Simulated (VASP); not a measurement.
Method: optB88-vdW, VASP's PBE PAW potentials (set 64) (plane waves; VASP).

The input files of a VASP run:

File POSCAR:
```
Os
1.0
  1.3823695203  -2.3943338782   0.0000000000
  1.3823695203   2.3943338782   0.0000000000
  0.0000000000   0.0000000000   4.3536899579
Os
2
Cart
  1.3823695203   0.7981128890   1.0884224895
  1.3823695203  -0.7981128890   3.2652674684
```

### KPOINTS
```
k-points along high-symmetry lines
10
Line-mode
Reciprocal
  0.000000   0.000000   0.000000 ! GAMMA
  0.000000   0.500000   0.000000 ! M

  0.000000   0.500000   0.000000 ! M
 -0.333333   0.666667   0.000000 ! K

 -0.333333   0.666667   0.000000 ! K
  0.000000   0.000000   0.000000 ! GAMMA

  0.000000   0.000000   0.000000 ! GAMMA
  0.000000   0.000000   0.500000 ! A

  0.000000   0.000000   0.500000 ! A
  0.000000   0.500000   0.500000 ! L

  0.000000   0.500000   0.500000 ! L
 -0.333333   0.666667   0.500000 ! H

 -0.333333   0.666667   0.500000 ! H
  0.000000   0.000000   0.500000 ! A

  0.000000   0.500000   0.500000 ! L
  0.000000   0.500000   0.000000 ! M

 -0.333333   0.666667   0.500000 ! H
 -0.333333   0.666667   0.000000 ! K
```

**INCAR**
```
# general
SYSTEM    =  Os
PREC      =  Accurate
ENCUT     =  520   # plane-wave cut-off (eV)
LREAL     =  .FALSE.   # projection in real space or not
LASPH     =  .TRUE.
ICHARG    =  11   # fixed density

# electronic loop
EDIFF     =  1E-7
NELM      =  100   # most electronic steps
ALGO      =  Normal
LMAXMIX   =  6   # l cut-off of mixed one-centre charges

# smearing
ISMEAR    =  0   # Gaussian
SIGMA     =  0.05

# functional
GGA       =  BO
LUSE_VDW  =  .TRUE.
AGGAC     =  0.0
PARAM1    =  0.1833333333
PARAM2    =  0.22

# output
LWAVE     =  .FALSE.
LCHARG    =  .FALSE.
LORBIT    =  11
```

POTCAR, in this order: Os (PBE.64 set). Program: vasp_std. Read from the step before: CHGCAR.

Output

**OSZICAR**
```
       N       E                     dE             d eps       ncg     rms          rms(c)
DAV:   1     0.114050121645E+03    0.11405E+03   -0.76480E+03  2160   0.127E+03
DAV:   2    -0.957556706119E+01   -0.12363E+03   -0.11132E+03  2296   0.401E+02
DAV:   3    -0.170892030933E+02   -0.75136E+01   -0.69653E+01  2668   0.806E+01
DAV:   4    -0.172610728538E+02   -0.17187E+00   -0.17099E+00  2292   0.127E+01
DAV:   5    -0.172631839867E+02   -0.21111E-02   -0.21107E-02  2468   0.118E+00
DAV:   6    -0.172632409819E+02   -0.56995E-04   -0.56994E-04  2552   0.159E-01
DAV:   7    -0.172632427522E+02   -0.17703E-05   -0.17695E-05  2580   0.219E-02
DAV:   8    -0.172632428273E+02   -0.75134E-07   -0.74411E-07  2112   0.365E-03
   1 F= -.17263243E+02 E0= -.17262702E+02  d E =-.108167E-02
```

OUTCAR:
```
 val. band max:        9.0588420915   @ k =  -0.3333   0.6667   0.2778

 cond. band min:       9.1310968371   @ k =  -0.1481   0.2963   0.0000



 k-point     1 :       0.0000    0.0000    0.0000
  band No.  band energies     occupation
      1      -1.6232      2.00000
      2       1.4889      2.00000
      3       6.0131      2.00000
      4       6.0131      2.00000
      5       6.2882      2.00000
      6       6.8120      2.00000
      7       6.8120      2.00000
      8       7.3973      2.00000
      9       7.3973      2.00000
     10       9.1898      0.06633
     11      10.5328      0.00000
     12      10.5329      0.00000

 k-point     2 :       0.0000    0.0556    0.0000
  band No.  band energies     occupation
      1      -1.5021      2.00000
      2       1.5964      2.00000
      3       5.7475      2.00000
      4       6.1183      2.00000
      5       6.5235      2.00000
      6       6.7418      2.00000
      7       6.9099      2.00000
      8       7.2616      2.00000
      9       7.3127      2.00000
     10       8.5377      2.00000
     11      10.5915      0.00000
     12      11.3577      0.00000

 k-point     3 :       0.0000    0.1111    0.0000
  band No.  band energies     occupation
      1      -1.1485      2.00000
      2       1.8981      2.00000
      3       5.3492      2.00000
      4       6.4298      2.00000
      5       6.5263      2.00000
      6       6.7298      2.00000
      7       6.9004      2.00000
      8       7.0879      2.00000
      9       7.1991      2.00000
     10       7.8498      2.00000
     11      10.7408      0.00000
     12      12.6951      0.00000

 k-point     4 :       0.0000    0.1667    0.0000
  band No.  band energies     occupation
      1      -0.5934      2.00000
      2       2.3151      2.00000
      3       4.9712      2.00000
      4       5.8716      2.00000
      5       6.2758      2.00000
      6       6.7836      2.00000
      7       6.9346      2.00000
...
```

The density is held fixed in this step, so its total energy and stress have no physical meaning. Unless said otherwise, spin-orbit coupling is left out, though it shifts the bands of the heavy elements here.

The crystal is Os in the hcp structure, a metal: the "val. band max" and "cond. band min" in the log are only the sampled levels on either side of this run's Fermi level, and the space between them is no band gap. That Fermi level and the occupations come from filling the k-points of the path alone, so the Fermi level proper is to be taken from the self-consistent run on a full mesh. It was relaxed first.
